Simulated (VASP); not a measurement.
OSZICAR of a VASP run on Sb₂Au (space group Fm-3m):

### OSZICAR
```
       N       E                     dE             d eps       ncg     rms          rms(c)
DAV:   1     0.827709456219E+01    0.82771E+01   -0.73201E+03   560   0.102E+03
DAV:   2    -0.102451850905E+03   -0.11073E+03   -0.10764E+03   672   0.211E+02
DAV:   3    -0.107152815885E+03   -0.47010E+01   -0.46597E+01   730   0.466E+01
DAV:   4    -0.107194155036E+03   -0.41339E-01   -0.41310E-01   590   0.508E+00
DAV:   5    -0.107194786261E+03   -0.63123E-03   -0.63113E-03   686   0.656E-01    0.779E+00
DAV:   6    -0.101491210395E+03    0.57036E+01   -0.69171E+00   596   0.292E+01    0.843E+00
DAV:   7    -0.101508294882E+03   -0.17084E-01   -0.60575E-01   596   0.837E+00    0.462E+00
DAV:   8    -0.101487143153E+03    0.21152E-01   -0.28507E-01   572   0.467E+00    0.861E-01
DAV:   9    -0.101427544524E+03    0.59599E-01   -0.23891E-01   566   0.370E+00    0.257E-01
DAV:  10    -0.101516944098E+03   -0.89400E-01   -0.53766E-02   566   0.168E+00    0.124E-01
DAV:  11    -0.101516265882E+03    0.67822E-03   -0.12137E-02   602   0.810E-01    0.631E-02
DAV:  12    -0.101519100284E+03   -0.28344E-02   -0.26045E-03   578   0.373E-01    0.224E-02
DAV:  13    -0.101519297923E+03   -0.19764E-03   -0.21227E-04   560   0.150E-01    0.181E-02
DAV:  14    -0.101519322129E+03   -0.24206E-04   -0.53650E-05   590   0.701E-02    0.797E-03
DAV:  15    -0.101519327592E+03   -0.54629E-05   -0.23472E-05   572   0.483E-02    0.328E-03
DAV:  16    -0.101519329671E+03   -0.20788E-05   -0.27529E-06   462   0.190E-02    0.124E-03
DAV:  17    -0.101519330762E+03   -0.10918E-05   -0.47472E-07   280   0.840E-03    0.651E-04
DAV:  18    -0.101519329983E+03    0.77959E-06   -0.20996E-07   280   0.684E-03
   1 F= -.10151933E+03 E0= -.10151839E+03  d E =-.101519E+03
       N       E                     dE             d eps       ncg     rms          rms(c)
DAV:   1    -0.101913116706E+03   -0.39379E+00   -0.73508E+00   578   0.279E+01    0.500E+00
DAV:   2    -0.101521309593E+03    0.39181E+00   -0.14191E+00   578   0.144E+01    0.209E+00
DAV:   3    -0.101525670537E+03   -0.43609E-02   -0.60326E-02   560   0.181E+00    0.159E+00
DAV:   4    -0.101485457577E+03    0.40213E-01   -0.95135E-02   602   0.233E+00    0.386E-01
DAV:   5    -0.101518894426E+03   -0.33437E-01   -0.38701E-02   602   0.195E+00    0.159E-01
DAV:   6    -0.101513776716E+03    0.51177E-02   -0.80331E-03   584   0.842E-01    0.119E-01
DAV:   7    -0.101519759970E+03   -0.59833E-02   -0.19744E-03   584   0.462E-01    0.497E-02
DAV:   8    -0.101520151999E+03   -0.39203E-03   -0.56796E-04   596   0.152E-01    0.146E-02
DAV:   9    -0.101520374677E+03   -0.22268E-03   -0.10437E-04   578   0.121E-01    0.126E-02
DAV:  10    -0.101520358354E+03    0.16323E-04   -0.64397E-06   560   0.323E-02    0.109E-02
DAV:  11    -0.101520374910E+03   -0.16556E-04   -0.84140E-06   566   0.387E-02    0.214E-03
DAV:  12    -0.101520375716E+03   -0.80645E-06   -0.32622E-06   524   0.218E-02
   2 F= -.10152038E+03 E0= -.10151914E+03  d E =-.104573E-02
       N       E                     dE             d eps       ncg     rms          rms(c)
DAV:   1    -0.101635839298E+03   -0.11546E+00   -0.17963E+00   578   0.137E+01    0.230E+00
DAV:   2    -0.101534343649E+03    0.10150E+00   -0.49256E-01   578   0.820E+00    0.105E+00
DAV:   3    -0.101533778598E+03    0.56505E-03   -0.21084E-02   560   0.136E+00    0.629E-01
DAV:   4    -0.101525556332E+03    0.82223E-02   -0.24371E-02   596   0.114E+00    0.130E-01
DAV:   5    -0.101531757788E+03   -0.62015E-02   -0.10070E-02   590   0.931E-01    0.907E-02
DAV:   6    -0.101530987327E+03    0.77046E-03   -0.24586E-03   590   0.412E-01    0.572E-02
DAV:   7    -0.101532252937E+03   -0.12656E-02   -0.95472E-04   602   0.301E-01    0.225E-02
DAV:   8    -0.101532291165E+03   -0.38227E-04   -0.12794E-04   572   0.106E-01    0.809E-03
DAV:   9    -0.101532314342E+03   -0.23177E-04   -0.71885E-06   566   0.312E-02    0.716E-03
DAV:  10    -0.101532317343E+03   -0.30012E-05   -0.87769E-07   292   0.874E-03    0.338E-03
DAV:  11    -0.101532315873E+03    0.14698E-05   -0.38329E-06   574   0.261E-02    0.159E-03
DAV:  12    -0.101532317944E+03   -0.20703E-05   -0.15875E-07   280   0.597E-03    0.136E-03
DAV:  13    -0.101532317807E+03    0.13688E-06   -0.44362E-08   280   0.196E-03
   3 F= -.10153232E+03 E0= -.10153125E+03  d E =-.129878E-01
```

Task: Which electronic solver shows in the log?

Result: It is blocked Davidson (ALGO = Normal, or the opening steps of other solvers). The INCAR had ALGO = Normal.

Task: Can the final energy be trusted as converged?

Result: The calculation finished and met its thresholds. It stopped with EDIFF = 1E-6, NELM = 100, NSW = 60 and EDIFFG = -0.02 after 3 ionic steps (r2SCAN meta-GGA, plane waves, VASP's PBE PAW potentials (set 64)). Energy and stress use the plane-wave basis of the starting cell.

The structure comes from an Sb2Au entry (Fm-3m, fluorite type) of the Crystallography Open Database. The known compound, aurostibite, has the pyrite structure (Pa-3) with Sb–Sb pairs instead, so the energy here is that of an idealised cell. This run relaxes it. Symmetry was kept, so distortions that lower it aren't found. The start is the result of an earlier pass. The electron count is odd and the run is not spin-polarised, which forces a metal.
